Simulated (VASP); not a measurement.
Calculation: PBE GGA, VASP's PBE PAW potentials (set 64) (plane waves; VASP).

VASP input:

**POSCAR**
```
FeCo
2.7822490
  1.0000000000   0.0000000000   0.0000000000
  0.0000000000   1.0000000000   0.0000000000
  0.0000000000   0.0000000000   1.0000000000
Fe Co
1 1
Cartesian
  0.0000000000   0.0000000000   0.0000000000
  0.5000000000   0.5000000000   0.5000000000
```

**KPOINTS**
```
Automatic mesh
0
gamma
  15 15 15
0 0 0
```

### INCAR
```
SYSTEM = FeCo
PREC = Accurate
ENCUT = 300
EDIFF = 1E-6
NELM = 100
ALGO = Normal
LREAL = .FALSE.
LASPH = .TRUE.
ISMEAR = 0
SIGMA = 0.2
GGA = PE
LMAXMIX = 4
LWAVE = .FALSE.
LCHARG = .FALSE.
ISIF = 2
ISPIN = 2
LORBIT = 11
```

POTCAR, in this order: Fe Co (PBE.64 set). Program: vasp_std. The INCAR's line for the spin-polarised start is left out here.

The run wrote:

### OUTCAR
```
 ion  position               nearest neighbor table
   1  0.000  0.000  0.000-   2 2.41   2 2.41   2 2.41   2 2.41   2 2.41   2 2.41   2 2.41   2 2.41
  LATTYP: Found a simple cubic cell.
 ALAT       =     2.7822490000
 Subroutine PRICEL returns:
 Original cell was already a primitive cell.
 Subroutine GETGRP returns: Found 48 space group operations
The static configuration has the point symmetry O_h .
The dynamic configuration has the point symmetry O_h .
The overall configuration has the point symmetry O_h .
 Subroutine INISYM returns: Found 48 space group operations
 Subroutine IBZKPT returns following result:
 Found    120 irreducible k-points:

 Following reciprocal coordinates:
            Coordinates               Weight
  0.000000  0.000000  0.000000      1.000000
  0.066667  0.000000  0.000000      6.000000
  0.133333  0.000000  0.000000      6.000000
  0.200000  0.000000  0.000000      6.000000
  0.266667  0.000000  0.000000      6.000000
  0.333333  0.000000  0.000000      6.000000
  0.400000  0.000000  0.000000      6.000000
  0.466667  0.000000  0.000000      6.000000
  0.066667  0.066667  0.000000     12.000000
  0.133333  0.066667  0.000000     24.000000
  0.200000  0.066667  0.000000     24.000000
  0.266667  0.066667  0.000000     24.000000
  0.333333  0.066667  0.000000     24.000000
  0.400000  0.066667  0.000000     24.000000
  0.466667  0.066667  0.000000     24.000000
  0.133333  0.133333  0.000000     12.000000
  0.200000  0.133333  0.000000     24.000000
  0.266667  0.133333  0.000000     24.000000
  0.333333  0.133333  0.000000     24.000000
  0.400000  0.133333  0.000000     24.000000
  0.466667  0.133333  0.000000     24.000000
  0.200000  0.200000  0.000000     12.000000
  0.266667  0.200000  0.000000     24.000000
  0.333333  0.200000  0.000000     24.000000
...
```

File OSZICAR:
```
       N       E                     dE             d eps       ncg     rms          rms(c)
DAV:   1     0.523842512472E+02    0.52384E+02   -0.60309E+03  8272   0.949E+02
DAV:   2    -0.153586940725E+02   -0.67743E+02   -0.61874E+02  7720   0.192E+02
DAV:   3    -0.166062349050E+02   -0.12475E+01   -0.12385E+01  9520   0.345E+01
DAV:   4    -0.166215382913E+02   -0.15303E-01   -0.15302E-01 10112   0.301E+00
DAV:   5    -0.166217383533E+02   -0.20006E-03   -0.20006E-03  9768   0.307E-01    0.171E+01
DAV:   6    -0.155177710138E+02    0.11040E+01   -0.85479E+00  8136   0.565E+01    0.680E+00
DAV:   7    -0.155157767014E+02    0.19943E-02   -0.11961E+00  9504   0.230E+01    0.650E+00
DAV:   8    -0.154236672610E+02    0.92109E-01   -0.88012E-01  9704   0.200E+01    0.432E+00
DAV:   9    -0.153895736453E+02    0.34094E-01   -0.97029E-02 11656   0.681E+00    0.193E+00
DAV:  10    -0.153787630616E+02    0.10811E-01   -0.61057E-03 10792   0.123E+00    0.278E-01
DAV:  11    -0.153788287788E+02   -0.65717E-04   -0.50091E-04  8944   0.357E-01    0.755E-02
DAV:  12    -0.153788396870E+02   -0.10908E-04   -0.50053E-05  9208   0.104E-01    0.449E-02
DAV:  13    -0.153788392299E+02    0.45713E-06   -0.91993E-06  9600   0.669E-02
   1 F= -.15378839E+02 E0= -.15363258E+02  d E =-.311634E-01  mag=     4.3845
```

File OUTCAR:
```
------------------------ aborting loop because EDIFF is reached ----------------------------------------
  FORCE on cell =-STRESS in cart. coord.  units (eV):
  Direction    XX          YY          ZZ          XY          YZ          ZX
  --------------------------------------------------------------------------------------
  Total        1.8002394      1.8002394      1.8002394     -0.0000000     -0.0000000     -0.0000000
  in kB      133.9222891    133.9222891    133.9222891     -0.0000000     -0.0000000     -0.0000000
  external PRESSURE =     133.9222891 kB  Pullay stress =       0.0000000 kB
  volume of cell :       21.54
      direct lattice vectors                 reciprocal lattice vectors
     2.782249000  0.000000000  0.000000000     0.359421461  0.000000000  0.000000000
     0.000000000  2.782249000  0.000000000     0.000000000  0.359421461  0.000000000
     0.000000000  0.000000000  2.782249000     0.000000000  0.000000000  0.359421461
  FREE ENERGIE OF THE ION-ELECTRON SYSTEM (eV)
  ---------------------------------------------------
  free  energy   TOTEN  =       -15.3788392299 eV

  energy  without entropy=      -15.3476758060  energy(sigma->0) =      -15.36325752

 total charge

# of ion       s       p       d       tot
------------------------------------------
    1        0.499   0.584   6.209   7.292
    2        0.512   0.566   7.271   8.349
--------------------------------------------------
tot          1.011   1.150  13.480  15.641

 magnetization (x)

# of ion       s       p       d       tot
------------------------------------------
    1       -0.003  -0.046   2.712   2.662
    2       -0.011  -0.056   1.787   1.720
--------------------------------------------------
tot         -0.013  -0.102   4.498   4.383
```
(Selected blocks of OUTCAR.)

At this cut-off the stress carries a Pulay error, which pulls relaxed volumes low. The run has a spin-polarised start.

The structure comes from a computed database's FeCo entry (Pm-3m); how it stands against other phases isn't given here. The cell was not relaxed at this level: the entry's lattice was scaled by 0.98 before the run, which makes the volume 5.9 % smaller than the entry's, and was then held fixed.
